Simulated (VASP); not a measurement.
```
Se
1.0
    2.23164    -3.84579     0.00000
    2.23164     3.84579     0.00000
    0.00000     0.00000     5.08093
Se
3
Cartesian
  0.50212   0.86530   3.38729
  3.45905   0.00000   0.00000
  0.59578  -0.86530   1.69364
```

The base run (VASP): PBE GGA, plane waves, VASP's PBE PAW potentials (set 64). Settings: 400 eV cut-off, 5×5×4 Γ-centred mesh, Gaussian smearing of 0.050 eV, potentials Se.

One setting is varied; ΔE counts from the most expensive setting. The base run took about 20 core-seconds. Costs are core time on shared hosts, one run each; read them as rough ratios.

Pressures at a finite cut-off, here 400 eV, hold a Pulay part, which wasn't tested here.

```tsv
setting	cost over the base run	electronic steps	ΔE (meV/atom)	pressure (GPa)
KGAMMA = .FALSE., KSPACING = 0.5, KPOINTS file removed	within a factor of 2	12	-0.9	-1.35
KGAMMA = .FALSE., KSPACING = 0.35, KPOINTS file removed	within a factor of 2	12	-0.5	-1.36
base run	reference	12	0.5	-1.35
KGAMMA = .FALSE., KSPACING = 0.3, KPOINTS file removed	within a factor of 2	12	-0.1	-1.35
KGAMMA = .TRUE., KSPACING = 0.25, KPOINTS file removed	about 2 times	12	-0.1	-1.35
KGAMMA = .TRUE., KSPACING = 0.16, KPOINTS file removed	about 7 times	12	0.0	-1.35
```

Left out are runs that failed, have no time on record or changed the cell.

The compound is Se in the trig structure. The cell was not relaxed at this level, it is distorted from the ideal structure.
